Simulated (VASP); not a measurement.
# CaCuF4 (P4/mmm) in VASP: further runs, part 2 of 2

VASP 6.6.1. Earlier steps stand in the parts before.

### Step 3. Single point, PBE, collinear spin

The input, INCAR:

```
SYSTEM = CaCuF4
ALGO = Normal
EDIFF = 1E-6
ENCUT = 600
GGA = PE
GGA_COMPAT = .FALSE.
ISIF = 2
ISMEAR = 0
ISPIN = 2
LASPH = .TRUE.
LCHARG = .FALSE.
LMAXMIX = 4
LORBIT = 11
LREAL = .FALSE.
LWAVE = .FALSE.
MAGMOM = 0 0.31 0 0 0 0
NBANDS = 38
NELM = 200
PREC = Accurate
SIGMA = 0.1
```

The input, KPOINTS:

```
k-points
0
G
  6 6 4
  0 0 0
```

The input, POSCAR:

```
CaCuF4
1.0
    3.6059585308      0.0000000000      0.0000000000
    0.0000000000      3.6059585308      0.0000000000
    0.0000000000      0.0000000000      7.4257838941
Ca Cu F
1 1 4
Direct
    0.5000000000      0.5000000000      0.5000000000
    0.0000000000      0.0000000000      0.0000000000
    0.0000000000      0.0000000000      0.6559185208
    0.5000000000      0.0000000000      0.0000000000
    0.0000000000      0.5000000000      0.0000000000
    0.0000000000      0.0000000000      0.3440814792
```

Potentials or basis: VASP PAW PBE potentials, release 64 (Ca_sv, Cu, F).

Launch:

```sh
$ cat potpaw_PBE.64/Ca_sv/POTCAR potpaw_PBE.64/Cu/POTCAR potpaw_PBE.64/F/POTCAR > POTCAR
$ mpirun -np 1 vasp_std > vasp.out
```

OUTCAR:

```text
SYSTEM = CaCuF4
   EDIFF = 1E-6
   ENCUT = 600
   GGA = PE
   ISIF = 2
   ISMEAR = 0
   ISPIN = 2
   LASPH = .TRUE.
   LORBIT = 11
   LREAL = .FALSE.
   NELM = 200
   PREC = Accurate

 ion  position               nearest neighbor table
   1  0.500  0.500  0.500-
   2  0.000  0.000  0.000-   4 1.80   5 1.80   5 1.80   4 1.80
   3  0.000  0.000  0.656-
   4  0.500  0.000  0.000-   2 1.80   2 1.80
   5  0.000  0.500  0.000-   2 1.80   2 1.80
   6  0.000  0.000  0.344-

  LATTYP: Found a simple tetragonal cell.
 ALAT       =     3.6059585308
 C/A-ratio  =     2.0593092879

[... 2110 lines left out ...]

 POSITION                                       TOTAL-FORCE (eV/Angst)
 -----------------------------------------------------------------------------------
      1.80298      1.80298      3.71289        -0.000000      0.000000      0.000000
      0.00000      0.00000      0.00000        -0.000000      0.000000      0.000000
      0.00000      0.00000      4.87071         0.000000      0.000000      0.014161
      1.80298      0.00000      0.00000        -0.000000      0.000000      0.000000
      0.00000      1.80298      0.00000        -0.000000      0.000000      0.000000
      0.00000      0.00000      2.55507        -0.000000     -0.000000     -0.014161
 -----------------------------------------------------------------------------------
    total drift:                                0.000000     -0.000000      0.000000

  FREE ENERGIE OF THE ION-ELECTRON SYSTEM (eV)
  ---------------------------------------------------
  free  energy   TOTEN  =       -26.1159566883 eV

  energy  without entropy=      -26.1134059114  energy(sigma->0) =      -26.11468130

 total charge

# of ion       s       p       d       tot
------------------------------------------
    1        2.001   5.827   0.102   7.929
    2        0.357   0.440   9.154   9.950
    3        1.731   4.308   0.000   6.039
    4        1.733   4.383   0.000   6.116
    5        1.733   4.383   0.000   6.116
    6        1.731   4.308   0.000   6.039
--------------------------------------------------
tot          9.285  23.648   9.256  42.188

 magnetization (x)

# of ion       s       p       d       tot
------------------------------------------
    1       -0.000   0.000  -0.000  -0.000
    2        0.007   0.004   0.206   0.217
    3        0.000   0.001   0.000   0.001
    4        0.002   0.022   0.000   0.025
    5        0.002   0.022   0.000   0.025
    6        0.000   0.001   0.000   0.001
--------------------------------------------------
tot          0.012   0.051   0.206   0.269
```

OSZICAR:

```text
N       E                     dE             d eps       ncg     rms          rms(c)
DAV:   1     0.614095025826E+03    0.61410E+03   -0.25345E+04  4584   0.159E+03
DAV:   2     0.456033527512E+02   -0.56849E+03   -0.51040E+03  5008   0.431E+02
DAV:   3    -0.273209989188E+02   -0.72924E+02   -0.70114E+02  5430   0.160E+02
DAV:   4    -0.312286706107E+02   -0.39077E+01   -0.37964E+01  7356   0.327E+01
DAV:   5    -0.313388765003E+02   -0.11021E+00   -0.11011E+00  5840   0.427E+00    0.161E+01
DAV:   6    -0.281390246465E+02    0.31999E+01   -0.33897E+01  5936   0.758E+01    0.112E+01
DAV:   7    -0.261636907801E+02    0.19753E+01   -0.79077E+00  6072   0.854E+01    0.362E+00
DAV:   8    -0.261485023097E+02    0.15188E-01   -0.11985E+00  6078   0.677E+00    0.205E+00
DAV:   9    -0.261120023401E+02    0.36500E-01   -0.98031E-02  6658   0.574E+00    0.612E-01
DAV:  10    -0.261155213143E+02   -0.35190E-02   -0.29664E-02  6148   0.133E+00    0.238E-01
DAV:  11    -0.261159022642E+02   -0.38095E-03   -0.29399E-03  6554   0.106E+00    0.119E-01
DAV:  12    -0.261160342393E+02   -0.13198E-03   -0.16238E-03  6430   0.661E-01    0.707E-02
DAV:  13    -0.261159690041E+02    0.65235E-04   -0.67062E-04  6688   0.327E-01    0.349E-02
DAV:  14    -0.261159662126E+02    0.27915E-05   -0.13991E-04  5730   0.680E-02    0.237E-02
DAV:  15    -0.261159571772E+02    0.90353E-05   -0.37910E-05  6618   0.696E-02    0.928E-03
DAV:  16    -0.261159566883E+02    0.48892E-06   -0.74366E-06  6308   0.278E-02
   1 F= -.26115957E+02 E0= -.26114681E+02  d E =-.255078E-02  mag=     0.2730
```

stdout:

```text
POSCAR found type information on POSCAR CaCuF
 POSCAR found :  3 types and       6 ions
 scaLAPACK will be used
 LDA part: xc-table for (Slater+PW92), standard interpolation
 POSCAR, INCAR and KPOINTS ok, starting setup
 FFT: planning ... GRIDC
 FFT: planning ... GRID_SOFT
 FFT: planning ... GRID
 WAVECAR not read
 entering main loop
```

It took 5 min on 1 thread of Oxide Virtual Turin-like, shared host; peak memory 0.36 GiB.

Results:

```yaml
Free_energy: -26.1160 eV
Pressure: 0.2 GPa
Largest_force: 0.014 eV/Å
Net_moment: 0.27 μB per cell
Site_moments: Ca -0.00; Cu +0.22; F +0.00, +0.03 (each value once) μB
Valence_electrons_inside_the_program's_atomic_spheres: Ca 7.93; Cu 9.95; F 6.04, 6.12 (each value once)
```

Forces on the atoms (eV/Å):
```
Ca   0.000  0.000  0.000
Cu   0.000  0.000  0.000
F    0.000  0.000  0.014
F    0.000  0.000  0.000
F    0.000  0.000  0.000
F    0.000  0.000 -0.014
```

Caveat: a moment this small can come from the mesh or the smearing. With open d or f shells a metallic result of PBE can be an artefact of self-interaction; +U or a hybrid may open a gap.
